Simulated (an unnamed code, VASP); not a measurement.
# Cross-check of MnO2 (1T-MnO2 bilayer, AA) between VASP and the unnamed code, part 2 of 2

One calculation is typed for both programs; each brings its own data sets. How far apart do they land? Of the first pair: The structure shown is the start of the unnamed-code relaxation below; VASP solves that cell, so the two are compared at the walk's first step.

VASP 6.6.1 and the unnamed code.

So far: Set-up; the unnamed code: relaxation, PBE with D4.

### Step 3. VASP: single point, PBE with D4, start cell, pair 1

Level of this step: PBE with D4, spin-polarised from a ferromagnetic start; plane waves and PAW (O, Mn_pv) (VASP).

The same cell, functional, mesh and smearing now go to VASP, with its own data sets.

Lines of VASP's logs that name or quote its potential files are left out.

Input file INCAR:

```
SYSTEM = MnO2
PREC = Accurate
ENCUT = 520
EDIFF = 1E-06
NELM = 200
ISMEAR = -1
SIGMA = 0.05
LREAL = .FALSE.
ALGO = Normal
GGA = PE
IVDW = 13
NBANDS = 37
ISPIN = 2
MAGMOM = 0.05 0.05 0.05 0.05 2.5 2.5
LASPH = .TRUE.
LMAXMIX = 4
LORBIT = 11
LWAVE = .FALSE.
LCHARG = .FALSE.
ISIF = 2
LDIPOL = .TRUE.
IDIPOL = 3
DIPOL = 0.5 0.5 0.33
LVHAR = .TRUE.
GGA_COMPAT = .FALSE.
NELMDL = -8
KPAR = 2
```

Input file POSCAR:

```
MnO2
1.0
    2.7837530000      0.0000000000      0.0000000000
   -1.3918770000      2.4108010000      0.0000000000
    0.0000000000      0.0000000000     38.1628680000
O Mn
4 2
Direct
    0.6666668370      0.3333331951      0.2358313322
    0.3333335222      0.6666668049      0.2919255702
    0.6666668370      0.3333331951      0.3679156661
    0.3333335222      0.6666668049      0.4240099041
    0.0000000000      0.0000000000      0.2638784643
    0.0000000000      0.0000000000      0.3959627982
```

Input file KPOINTS:

```
Automatic mesh
0
Gamma
12 12 1
0 0 0
```

PAW data sets: O and Mn_pv (PBE family, release 64).

On the command line:

```sh
$ mpirun -np 2 vasp_std
```

Numbers of over 12 decimals in the logs are rounded to 6 here.

Log:

```text
[banner, memory and clock lines left out]
running    2 mpi-ranks, on    1 nodes
 distrk:  each k-point on    1 cores,    2 groups
 distr:  one band on    1 cores,    1 groups

 POSCAR found type information on POSCAR O Mn
 POSCAR found :  2 types and       6 ions
 LDA part: xc-table for (Slater+PW92), standard interpolation
 POSCAR, INCAR and KPOINTS ok, starting setup
 FFT: planning ... GRIDC
 FFT: planning ... GRID_SOFT
 FFT: planning ... GRID
 WAVECAR not read
 entering main loop
       N       E                     dE             d eps       ncg     rms          rms(c)
DAV:   1     0.478418388076E+03    0.47842E+03   -0.26434E+04  3356   0.115E+03
DAV:   2     0.807143983676E+01   -0.47035E+03   -0.43663E+03  3263   0.324E+02
DAV:   3    -0.605205061254E+02   -0.68592E+02   -0.67333E+02  3415   0.125E+02
DAV:   4    -0.620347915760E+02   -0.15143E+01   -0.15093E+01  3218   0.208E+01
DAV:   5    -0.620593565930E+02   -0.24565E-01   -0.24560E-01  3189   0.277E+00
DAV:   6    -0.620600680133E+02   -0.71142E-03   -0.71138E-03  3268   0.483E-01
DAV:   7    -0.620600931379E+02   -0.25125E-04   -0.25125E-04  3391   0.906E-02
DAV:   8    -0.620600941246E+02   -0.98677E-06   -0.98655E-06  3012   0.169E-02    0.412E+01
DAV:   9    -0.668713759022E+02   -0.48113E+01   -0.12639E+02  3476   0.103E+02    0.658E+01
DAV:  10    -0.476815322431E+02    0.19190E+02   -0.69627E+01  3347   0.985E+01    0.190E+01
DAV:  11    -0.474740773108E+02    0.20745E+00   -0.85526E+00  3022   0.198E+01    0.814E+00
DAV:  12    -0.470932968175E+02    0.38078E+00   -0.13677E+00  3661   0.130E+01    0.397E+00
DAV:  13    -0.469023459266E+02    0.19095E+00   -0.40890E-01  3032   0.401E+00    0.261E+00
DAV:  14    -0.467343554187E+02    0.16799E+00   -0.56273E-02  3304   0.165E+00    0.126E+00
[...]
DAV:  31    -0.473003418418E+02   -0.17254E-03   -0.23359E-06  2448   0.181E-02    0.204E-03
DAV:  32    -0.473004429004E+02   -0.10106E-03   -0.55139E-07  2105   0.392E-03    0.139E-03
DAV:  33    -0.473004703572E+02   -0.27457E-04   -0.86253E-08  1970   0.139E-03    0.133E-03
DAV:  34    -0.473004820932E+02   -0.11736E-04   -0.14822E-07  1959   0.334E-03    0.770E-04
DAV:  35    -0.473004841459E+02   -0.20528E-05   -0.28302E-08  1856   0.130E-03    0.210E-04
DAV:  36    -0.473004862197E+02   -0.20737E-05   -0.15125E-08  1766   0.564E-04    0.235E-04
DAV:  37    -0.473004877972E+02   -0.15775E-05   -0.10842E-08  1891   0.380E-04    0.111E-04
DAV:  38    -0.473004886606E+02   -0.86344E-06   -0.85576E-09  1786   0.231E-04
   1 F= -.48200801E+02 E0= -.48200798E+02  d E =-.520018E-05  mag=     6.0000
```

OUTCAR, selected parts (step 3):

```text
ion  position               nearest neighbor table
   1  0.667  0.333  0.236-   5 1.93   5 1.93   5 1.93
   2  0.333  0.667  0.292-   5 1.93   5 1.93   5 1.93
   3  0.667  0.333  0.368-   6 1.93   6 1.93   6 1.93
   4  0.333  0.667  0.424-   6 1.93   6 1.93   6 1.93
   5  0.000  0.000  0.264-   2 1.93   1 1.93   2 1.93   2 1.93   1 1.93   1 1.93
   6  0.000  0.000  0.396-   4 1.93   3 1.93   4 1.93   4 1.93   3 1.93   3 1.93

  LATTYP: Found a hexagonal cell.
 ALAT       =     2.7837530000
 C/A-ratio  =    13.7091430166

 Subroutine GETGRP returns: Found 12 space group operations
 (whereof  6 operations were pure point group operations)

The static configuration has the point symmetry C_3v.
 The point group associated with its full space group is D_3d.

 Found     19 irreducible k-points:

   k-points           NKPTS =     19   k-points in BZ     NKDIM =     19   number of bands    NBANDS=     37

   dimension x,y,z NGX =    24 NGY =   24 NGZ =  288
   dimension x,y,z NGXF=    48 NGYF=   48 NGZF=  576

   ENCUT  =  520.0 eV  38.22 Ry    6.18 a.u.   5.18  5.18 70.96*2*pi/ulx,y,z

   NELECT =      50.0000    total number of electrons

 k-points in reciprocal lattice and weights: Automatic mesh
   0.00000000  0.00000000  0.00000000       0.007
   0.08333333  0.00000000  0.00000000       0.042
   0.16666667 -0.00000000  0.00000000       0.042
   0.25000000  0.00000000  0.00000000       0.042
   0.33333333  0.00000000  0.00000000       0.042
   0.41666667 -0.00000000  0.00000000       0.042
   0.50000000  0.00000000  0.00000000       0.021
   0.08333333  0.08333333  0.00000000       0.042
   0.16666667  0.08333333  0.00000000       0.083
[...]
0.33333333  0.25000000  0.00000000       0.083
   0.33333333  0.33333333  0.00000000       0.014

 dipolmoment           0.000000      0.000000      0.000011 electrons x Angstroem

 average (electrostatic) potential at core
       1 -80.1332       2 -80.1374       3 -80.1373       4 -80.1330       5 -80.6691
       6 -80.6690

 E-fermi :  -4.8034

 spin component 1
 k-point     1 :       0.0000    0.0000    0.0000
  band No.  band energies     occupation
    ...
     24      -6.2264      1.00000
     25      -6.2151      1.00000
     26      -6.2151      1.00000
     27      -5.7033      1.00000
     28      -5.5303      1.00000
     29      -2.4996      0.00000
     30      -2.4996      0.00000
     31      -2.4863      0.00000
     32      -2.4863      0.00000
     33       1.8496      0.00000
    ...

 k-point     2 :       0.0833    0.0000    0.0000
  band No.  band energies     occupation
    ...
     24      -6.3883      1.00000
     25      -6.0626      1.00000
     26      -6.0519      1.00000
     27      -5.5867      1.00000
     28      -5.4087      0.99999
     29      -2.7129      0.00000
     30      -2.7055      0.00000
     31      -2.5387      0.00000
     32      -2.5238      0.00000
     33       2.1213      0.00000
    ...

 k-point     3 :       0.1667   -0.0000    0.0000
  band No.  band energies     occupation
    ...
     24      -6.3675      1.00000
     25      -5.8384      1.00000
     26      -5.8261      1.00000
     27      -5.4967      1.00000
     28      -5.3223      0.99997
     29      -3.1873      0.00000
     30      -3.1122      0.00000
     31      -2.6176      0.00000
     32      -2.5996      0.00000
     33       2.8113      0.00000
    ...

 k-point     4 :       0.2500    0.0000    0.0000
  band No.  band energies     occupation
    ...
     24      -6.3938      1.00000
     25      -5.8054      1.00000
     26      -5.7910      1.00000
     27      -5.5515      1.00000
     28      -5.4074      0.99999
     29      -3.4398      0.00000
     30      -3.2730      0.00000
     31      -2.6584      0.00000
     32      -2.6375      0.00000
     33       3.7543      0.00000
    ...

 k-point     5 :       0.3333    0.0000    0.0000
  band No.  band energies     occupation
    ...
     24      -6.6122      1.00000
     25      -6.0202      1.00000
     26      -6.0062      1.00000
     27      -5.7104      1.00000
     28      -5.6010      1.00000
     29      -3.2481      0.00000
     30      -3.0775      0.00000
     31      -2.6291      0.00000
     32      -2.6056      0.00000
     33       4.8632      0.00000
    ...

 k-point     6 :       0.4167   -0.0000    0.0000
  band No.  band energies     occupation
    ...
     24      -6.7831      1.00000
     25      -6.4021      1.00000
     26      -6.3932      1.00000
     27      -5.8767      1.00000
     28      -5.8173      1.00000
     29      -2.9241      0.00000
     30      -2.8265      0.00000
     31      -2.5736      0.00000
     32      -2.5480      0.00000
     33       5.6609      0.00000
    ...

  DFT-D4 for vdW energy calculation

  Edisp (eV):   -0.90031

  Total       1.71985     1.71985    -6.28141    -0.00000     0.00000    -0.00000
  in kB      10.75891    10.75891   -39.29475    -0.00000     0.00000    -0.00000
  external pressure =       -5.93 kB  Pullay stress =        0.00 kB

  energy-cutoff  :      520.00
  volume of cell :      256.11
      direct lattice vectors                 reciprocal lattice vectors
     2.783753000  0.000000000  0.000000000     0.359227273  0.207400022  0.000000000
    -1.391877000  2.410801000  0.000000000     0.000000000  0.414799894  0.000000000
     0.000000000  0.000000000 38.162868000     0.000000000  0.000000000  0.026203481

 POSITION                                       TOTAL-FORCE (eV/Angst)
 -----------------------------------------------------------------------------------
      1.39188      0.80360      9.00000         0.000000      0.000000      1.387636
      0.00000      1.60720     11.14072         0.000000      0.000000     -1.382203
      1.39188      0.80360     14.04072        -0.000000     -0.000000      1.382203
      0.00000      1.60720     16.18143        -0.000000     -0.000000     -1.387636
      0.00000      0.00000     10.07036        -0.000000      0.000000      0.042738
      0.00000      0.00000     15.11108         0.000000      0.000000     -0.042738
 -----------------------------------------------------------------------------------
    total drift:                               -0.002188     -0.000000      0.003805

  FREE ENERGIE OF THE ION-ELECTRON SYSTEM (eV)
  ---------------------------------------------------
  free  energy   TOTEN  =       -48.2008007876 eV

  energy  without entropy=      -48.2007955874  energy(sigma->0) =      -48.20079819

 vacuum level on the upper side and lower side of the slab         2.776         2.776

 total charge
# of ion       s       p       d       tot
------------------------------------------
    1        1.587   3.372   0.000   4.959
    2        1.587   3.373   0.000   4.960
    3        1.587   3.373   0.000   4.960
    4        1.587   3.372   0.000   4.959
    5        0.345   6.447   4.920  11.712
    6        0.345   6.447   4.920  11.712
--------------------------------------------------
tot          7.038  26.384   9.839  43.262

 magnetization (x)
# of ion       s       p       d       tot
------------------------------------------
    1        0.004   0.053   0.000   0.057
    2        0.004   0.053   0.000   0.057
    3        0.004   0.053   0.000   0.057
    4        0.004   0.053   0.000   0.057
    5        0.026   0.033   2.748   2.807
    6        0.026   0.033   2.748   2.807
--------------------------------------------------
tot          0.067   0.279   5.496   5.842

[... 6 further parts left out ...]
```

The magnetic state follows from one typed start and may not be the lowest.

### Step 4. Comparison

Known differences besides the potentials themselves: VASP starts from the moments at which the unnamed code ended; the unnamed code cuts the interaction across the vacuum, VASP repeats the sheet with a dipole correction (LDIPOL); the data sets hold 54 valence electrons in the unnamed code (on its default PAW (the set named soft_2) files) and 50 in VASP; the cutoff is 420 eV in the unnamed code and 520 eV in VASP. Total energies have different zeros and are not compared.

Forces (eV/Å; atoms numbered as in POSCAR):

```csv
atom,"unnamed code x, y, z","VASP x, y, z"
O1,"0.000, 0.000, 1.483","0.000, 0.000, 1.388"
O2,"0.000, 0.000, -1.476","0.000, 0.000, -1.382"
O3,"0.000, 0.000, 1.476","0.000, 0.000, 1.382"
O4,"0.000, 0.000, -1.483","0.000, 0.000, -1.388"
Mn5,"0.000, 0.000, 0.045","0.000, 0.000, 0.043"
Mn6,"0.000, 0.000, -0.045","0.000, 0.000, -0.043"
```

The forces differ by 44 meV/Å r.m.s., which is 6.8 % of the r.m.s. force of 0.653 eV/Å (both taken over all components). Moments aren't recorded for both runs of this pair, so they may hold unlike magnetic states. Where the cell holds vacuum, a pressure given here is an average over it and none of the material.

### Step 5. The unnamed code: relaxation, PBE with D4

This run makes the geometry at which the two programs are then compared.

The structure compared here is the end of the unnamed-code relaxation.

This is the run of step 2 again, met here at its other cell.

### Step 6. VASP: single point, PBE with D4, relaxed cell, pair 2

The same cell, functional, mesh and smearing now go to VASP, with its own data sets.

INCAR is that of step 3.

Input file POSCAR:

```
MnO2
1.0
    2.8651523331      0.0000000000      0.0000000000
   -1.4325761666      2.4812947062      0.0000000000
    0.0000000000      0.0000000000     38.1628683434
O Mn
4 2
Direct
    0.6666666667      0.3333333333      0.2451835815
    0.3333333333      0.6666666667      0.2952940517
    0.6666666667      0.3333333333      0.3645471832
    0.3333333333      0.6666666667      0.4146576534
    0.0000000000      0.0000000000      0.2702762294
    0.0000000000      0.0000000000      0.3895650055
```

KPOINTS is that of step 3.

On the command line:

```sh
$ mpirun -np 2 vasp_std
```

Log:

```text
[... set-up lines as in an earlier step ...]
 entering main loop
       N       E                     dE             d eps       ncg     rms          rms(c)
DAV:   1     0.479343154307E+03    0.47934E+03   -0.26342E+04  3340   0.114E+03
DAV:   2     0.977026042537E+01   -0.46957E+03   -0.43564E+03  3278   0.320E+02
DAV:   3    -0.612023841683E+02   -0.70973E+02   -0.69823E+02  3397   0.126E+02
DAV:   4    -0.627319639925E+02   -0.15296E+01   -0.15257E+01  3249   0.210E+01
[...]
DAV:  35    -0.476555345959E+02   -0.35879E-05   -0.33959E-08  1806   0.831E-04    0.344E-04
DAV:  36    -0.476555362043E+02   -0.16084E-05   -0.15331E-08  1746   0.497E-04    0.123E-04
DAV:  37    -0.476555371896E+02   -0.98529E-06   -0.87806E-09  1806   0.281E-04
   1 F= -.48575455E+02 E0= -.48575452E+02  d E =-.729837E-05  mag=     6.0000
```

OUTCAR, selected parts (step 6):

```text
  Edisp (eV):   -0.91992

  Total       0.44533     0.44533     0.20912    -0.00000     0.00000    -0.00000
  in kB       2.62983     2.62983     1.23493    -0.00000     0.00000    -0.00000
  external pressure =        2.16 kB  Pullay stress =        0.00 kB

 POSITION                                       TOTAL-FORCE (eV/Angst)
 -----------------------------------------------------------------------------------
      1.43258      0.82710      9.35691        -0.000000      0.000000     -0.081054
     -0.00000      1.65420     11.26927        -0.000000     -0.000000      0.081220
      1.43258      0.82710     13.91217         0.000000      0.000000     -0.081220
     -0.00000      1.65420     15.82453         0.000000     -0.000000      0.081054
      0.00000      0.00000     10.31452         0.000000      0.000000     -0.001057
      0.00000      0.00000     14.86692        -0.000000      0.000000      0.001057
 -----------------------------------------------------------------------------------
    total drift:                               -0.000000     -0.000000      0.000046

  FREE ENERGIE OF THE ION-ELECTRON SYSTEM (eV)
  ---------------------------------------------------
  free  energy   TOTEN  =       -48.5754552268 eV

  energy  without entropy=      -48.5754479285  energy(sigma->0) =      -48.57545158

 magnetization (x)
# of ion       s       p       d       tot
------------------------------------------
    1        0.004   0.036   0.000   0.040
    2        0.004   0.036   0.000   0.040
    3        0.004   0.036   0.000   0.040
    4        0.004   0.036   0.000   0.040
    5        0.031   0.039   2.774   2.844
    6        0.031   0.039   2.774   2.844
--------------------------------------------------
tot          0.076   0.222   5.548   5.846

[... 1 part as in an earlier step ...]

[... 2 further parts left out ...]
[key lines of the parts left out:]
E-fermi :  -4.5532
```

### Step 7. Differences

What differs besides the data sets and the points named for the pairs above, as far as they apply: the data sets hold 54 valence electrons in the unnamed code (on its default PAW (the set named soft_2) files) and 50 in VASP; site moments are counted in spheres of each program's own size. Total energies have different zeros and are not compared.

Both answers:

```csv
quantity,unnamed code,VASP,difference
total moment (μB),6.00,6.00,0.00
moment on Mn6 (μB),2.50,2.84,-0.34
moment on Mn5 (μB),2.50,2.84,-0.34
```

Forces (eV/Å; atoms numbered as in POSCAR):

```csv
atom,"unnamed code x, y, z","VASP x, y, z"
O1,"0.000, 0.000, 0.000","0.000, 0.000, -0.081"
O2,"0.000, 0.000, 0.000","0.000, 0.000, 0.081"
O3,"0.000, 0.000, 0.000","0.000, 0.000, -0.081"
O4,"0.000, 0.000, 0.000","0.000, 0.000, 0.081"
Mn5,"0.000, 0.000, 0.000","0.000, 0.000, -0.001"
Mn6,"0.000, 0.000, 0.000","0.000, 0.000, 0.001"
```

The forces differ by 38 meV/Å r.m.s., where the r.m.s. force is 0.000 eV/Å in the unnamed code and 0.038 eV/Å in VASP: the atoms lie near their places of rest in the unnamed code, so a percentage would say little (all taken over all components). Where the cell holds vacuum, a pressure given here is an average over it and none of the material.

### Step 8. Outcome

```
r.m.s. force difference (single point, PBE with D4, start cell, pair 1)   : 6.8 % of the r.m.s. force
r.m.s. force difference (single point, PBE with D4, relaxed cell, pair 2) : 38 meV/Å
```

**Reading.** The r.m.s. force difference is 38 meV/Å (single point, PBE with D4, relaxed cell, pair 2), beyond the 12 meV/Å picked in this series as the mark of a large difference. The data sets hold unlike numbers of valence electrons (54 in the unnamed code and 50 in VASP), so part of the differences may come from the potentials. What causes the difference of the single point, PBE with D4, start cell, pair 1 pair stays open here. What causes the difference of the single point, PBE with D4, relaxed cell, pair 2 pair stays open here. How closely two codes agree says nothing of how well the functional describes the real material.

[Lines on the potential files, build, host, timing and source positions are cut from VASP's logs without a mark.]

[Logs are printed without paths, hosts, clocks, repeated set-up lines and the standing remarks that a program may print on its own settings, such as how far it seeks lower states.]

[Hosts, paths, dates, database ids (printed as entryN), source tags and the programs' standing remarks are cut or masked in the printed files.]

[VASP runs that did not converge can be left out without a line of their own.]
